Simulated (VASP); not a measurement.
# Ba2SbCl2O4 (a cell with a defect) in VASP: further runs, part 2 of 2

VASP 6.6.1. The steps go on from the part before.

## Step 3: Single point, PBE

Contents of INCAR:

```
  ALGO = Fast
  EDIFF = 1E-6
  ENCUT = 520
  GGA = PE
  ISIF = 2
  ISMEAR = 1
  LASPH = T
  LCHARG = F
  LREAL = F
  LWAVE = F
  NBANDS = 42
  NELM = 100
  PREC = Accurate
  SIGMA = 0.15
```

Contents of KPOINTS:

```
k-points
0
Gamma
  3 3 3
```

Contents of POSCAR:

```
Ba2SbCl2O4
1.0
    5.8444760000      0.0083780000      0.1057310000
    2.9130760000     -6.1523880000     -0.0394880000
   -0.0996760000     -0.0796120000     -5.6796100000
Ba O Cl Sb
2 4 2 1
Direct
    0.8551308114      0.3028192541      0.7737871278
    0.1270981772      0.7422247788      0.2526629901
    0.2252241275      1.0315526279     -0.0042717331
    0.6960884007      1.0817170004      0.4945000241
    0.7136382342      0.0751019427      0.0527127846
    0.1812360520      1.0825938308      0.4471072492
    0.2715627182      0.4892297406      0.7173663145
    0.8403089285      0.4662167030      0.2452150303
    0.4438719462      0.0670954167      0.2411913073
```

Potentials or basis: VASP PAW PBE potentials, release 64 (Ba_sv, O, Cl, Sb).

On the command line:

```
cat potpaw_PBE.64/Ba_sv/POTCAR potpaw_PBE.64/O/POTCAR potpaw_PBE.64/Cl/POTCAR potpaw_PBE.64/Sb/POTCAR > POTCAR
mpirun -np 1 vasp_std > vasp.out
```

OUTCAR:

```text
EDIFF = 1E-6
   ENCUT = 520
   GGA = PE
   ISIF = 2
   ISMEAR = 1
   LASPH = T
   LREAL = F
   NELM = 100
   PREC = Accurate

 ion  position               nearest neighbor table
   1  0.855  0.303  0.774-   3 2.45   5 2.59   4 2.61   6 2.68   8 2.90   7 3.09   8 3.18   7 3.21
                             9 4.00   2 4.33   2 4.61
   2  0.127  0.742  0.253-   3 2.70   5 2.71   6 2.71   4 2.99   8 3.00   7 3.02   9 3.44   7 3.46
                             9 3.65   9 4.16   1 4.33   1 4.61
   3  0.225  0.032  0.996-   9 1.94   1 2.45   2 2.70
   4  0.696  0.082  0.495-   9 2.06   1 2.61   2 2.99
   5  0.714  0.075  0.053-   9 1.96   1 2.59   2 2.71
   6  0.181  0.083  0.447-   9 1.93   1 2.68   2 2.71
   7  0.272  0.489  0.717-   2 3.02   1 3.09   1 3.21   2 3.46
   8  0.840  0.466  0.245-   1 2.90   2 3.00   1 3.18
   9  0.444  0.067  0.241-   6 1.93   3 1.94   5 1.96   4 2.06   2 3.44   2 3.65   1 4.00   2 4.16

  LATTYP: Found a triclinic cell.
 ALAT       =     6.8241653134
 B/A-ratio  =     0.9975298370
 C/A-ratio  =     0.8324889818
 COS(alpha) =     0.0109565040
 COS(beta)  =     0.0414628807
[... 196 lines left out ...]
  band No.  band energies     occupation
      1     -24.6315      2.00000
      2     -23.7063      2.00000
      3     -16.7375      2.00000
      4     -16.0269      2.00000
      5     -15.5914      2.00000
      6     -14.7747      2.00000
[... 619 lines left out ...]
     41       8.3746      0.00000
     42       8.5229      0.00000

------------------------ aborting loop because EDIFF is reached ----------------------------------------

  FORCE on cell =-STRESS in cart. coord.  units (eV):
  Direction    XX          YY          ZZ          XY          YZ          ZX
  --------------------------------------------------------------------------------------
  -------------------------------------------------------------------------------------
  Total        1.3112101      6.2434201      3.6169654     -0.8009933     -1.5483266      0.0022416
  in kB       10.2851192     48.9733251     28.3714402     -6.2829835    -12.1450586      0.0175833
  external PRESSURE =      29.2099615 kB  Pullay stress =       0.0000000 kB

 VOLUME and BASIS-vectors are now :
 -----------------------------------------------------------------------------
  energy-cutoff  :      520.00
  volume of cell :      204.26
      direct lattice vectors                 reciprocal lattice vectors
     5.844476000  0.008378000  0.105731000     0.171060450  0.081021464 -0.004137767
     2.913076000 -6.152388000 -0.039488000     0.000191752 -0.162462316  0.002273895
    -0.099676000 -0.079612000 -5.679610000     0.003183109  0.002637821 -0.176161265

 POSITION                                       TOTAL-FORCE (eV/Angst)
 -----------------------------------------------------------------------------------
      5.80280     -1.91750     -4.31635        -0.150486     -0.274310      1.216805
      2.87979     -4.58550     -1.45090         0.021263     -0.405959      0.196091
      1.30898     -0.27151     -5.63278         1.448652      0.945724     -0.578458
      4.25703     -0.53629     -2.73820        -1.686412      0.914457      1.316495
      4.38436     -0.46027     -0.22690        -1.214348      0.505712     -0.176667
      1.25527     -0.54223     -2.52349         1.139266      1.004373     -0.270430
      2.94080     -3.06477     -4.06497        -0.167470     -0.614861     -0.570263
      6.24485     -2.88083     -1.32229        -0.582270     -1.653368     -0.341783
      2.76561     -0.42828     -1.32559         1.191805     -0.421768     -0.791789
 -----------------------------------------------------------------------------------
    total drift:                                0.000494     -0.000305     -0.000045

  FREE ENERGIE OF THE ION-ELECTRON SYSTEM (eV)
  ---------------------------------------------------
  free  energy   TOTEN  =       -45.4316140185 eV

  energy  without entropy=      -45.4354221345  energy(sigma->0) =      -45.43288339
```

OSZICAR:

```text
N       E                     dE             d eps       ncg     rms          rms(c)
DAV:   1     0.483822638280E+03    0.48382E+03   -0.28783E+04  1176   0.132E+03
DAV:   2    -0.116056700967E+02   -0.49543E+03   -0.47552E+03  1624   0.280E+02
DAV:   3    -0.531442660682E+02   -0.41539E+02   -0.41059E+02  1352   0.934E+01
[... 13 lines left out ...]
RMM:  17    -0.454316000629E+02   -0.15832E-04   -0.22943E-04  2136   0.451E-02    0.279E-02
RMM:  18    -0.454316073647E+02   -0.73018E-05   -0.91438E-05  2056   0.270E-02    0.582E-03
RMM:  19    -0.454316115314E+02   -0.41668E-05   -0.36517E-05  1882   0.170E-02    0.516E-03
RMM:  20    -0.454316132287E+02   -0.16972E-05   -0.16641E-05  1740   0.108E-02    0.217E-03
RMM:  21    -0.454316140185E+02   -0.78987E-06   -0.75470E-06  1535   0.732E-03
   1 F= -.45431614E+02 E0= -.45432883E+02  d E =0.380812E-02
```

stdout:

```text
POSCAR found type information on POSCAR BaO ClSb
 POSCAR found :  4 types and       9 ions
 scaLAPACK will be used
 LDA part: xc-table for (Slater+PW92), standard interpolation
 POSCAR, INCAR and KPOINTS ok, starting setup
 FFT: planning ... GRIDC
 FFT: planning ... GRID_SOFT
 FFT: planning ... GRID
 WAVECAR not read
 entering main loop
WARNING in EDDRMM: call to ZHEGV failed, returncode =   8  4     37
```

Run time: 2.6 min. Hardware: 1 thread of Intel Xeon 6975P-C (Granite Rapids), shared host; peak memory 0.39 GiB.

Results:

| Item | Value |
| --- | --- |
| Free energy | -45.4316 eV |
| Pressure | 2.9 GPa |
| Largest force | 2.327 eV/Å |
| Band gap on the k mesh | none (metal or under the smearing width) |

Forces in eV/Å, atoms in the order of the input:
```
Ba  -0.150 -0.274  1.217
Ba   0.021 -0.406  0.196
O    1.449  0.946 -0.578
O   -1.686  0.914  1.316
O   -1.214  0.506 -0.177
O    1.139  1.004 -0.270
Cl  -0.167 -0.615 -0.570
Cl  -0.582 -1.653 -0.342
Sb   1.192 -0.422 -0.792
```

Caveat: the k mesh is coarse (spacing up to 0.40 Å⁻¹), so the values aren't converged; an odd number of electrons without spin polarisation forces a metal; a magnetic or distorted state may lie lower.

## Step 4: Single point, PBE

Contents of INCAR:

```
SYSTEM = Ba2SbCl2O4
PREC = Accurate ; ENCUT = 520
EDIFF = 1E-6 ; ISMEAR = 1
SIGMA = 0.15 ; LREAL = .FALSE.
LASPH = .TRUE. ; NELM = 100
ALGO = Fast ; ISIF = 2
LWAVE = .FALSE. ; LCHARG = .FALSE.
GGA = PE ; NBANDS = 42
```

Contents of KPOINTS:

```
Automatic mesh
0
G
  3 3 3
  0 0 0
```

Contents of POSCAR:

```
Ba2SbCl2O4
1.0
    5.8444760000      0.0083780000      0.1057310000
    2.9130760000     -6.1523880000     -0.0394880000
   -0.0996760000     -0.0796120000     -5.6796100000
Ba O Cl Sb
2 4 2 1
Direct
    0.8442593171      0.3198713829      0.7672756229
    0.1229418377      0.7491820803      0.2484445343
    0.2833506411      0.9668072818     -0.0209969240
    0.6802342289      1.0687778118      0.4866128039
    0.6806065226      0.0979689645      0.0340154711
    0.2312794581      1.0595095645      0.4873603108
    0.2621086100      0.5074708091      0.7358894357
    0.8175224939      0.5209537422      0.2538769474
    0.4624180309      0.0290051766      0.2457800033
```

On the command line:

```
cat potpaw_PBE.64/Ba_sv/POTCAR potpaw_PBE.64/O/POTCAR potpaw_PBE.64/Cl/POTCAR potpaw_PBE.64/Sb/POTCAR > POTCAR
mpirun -np 1 vasp_std > vasp.out
```

Run time: 2.6 min. Hardware: 1 thread of Intel Xeon 6975P-C (Granite Rapids), shared host; peak memory 0.39 GiB.

Results (log left out):

| Property | Result |
| --- | --- |
| Free energy | -46.0063 eV |
| Pressure | 2.0 GPa |
| Largest force | 1.657 eV/Å |
| Band gap on the k mesh | none (metal or under the smearing width) |

Forces in eV/Å, atoms in the order of the input:
```
Ba   0.176  0.905  0.494
Ba   0.428 -0.327 -0.122
O    0.493 -0.416 -1.208
O    0.539  0.533  0.240
O   -0.427  0.625 -0.753
O   -0.483  0.367  0.603
Cl  -0.229 -0.439 -0.250
Cl  -1.263 -0.267 -0.097
Sb   0.766 -0.982  1.093
```

Stress tensor (GPa, compression positive):
```
 5.34 -2.53 -0.29
-2.53  1.68 -1.47
-0.29 -1.47 -0.88
```

Levels at points of the mesh, in eV from the Fermi level:
```tsv
k point	band 27	band 28	band 29	band 30	band 31	band 32	band 33	band 34	band 35	band 36
(0.00, 0.00, 0.00)	-0.97	-0.78	-0.65	-0.48	-0.37	0.29	2.00	3.18	5.54	5.99
```

Caveat: the k mesh is coarse (spacing up to 0.40 Å⁻¹), so the values aren't converged; an odd number of electrons without spin polarisation forces a metal; a magnetic or distorted state may lie lower.
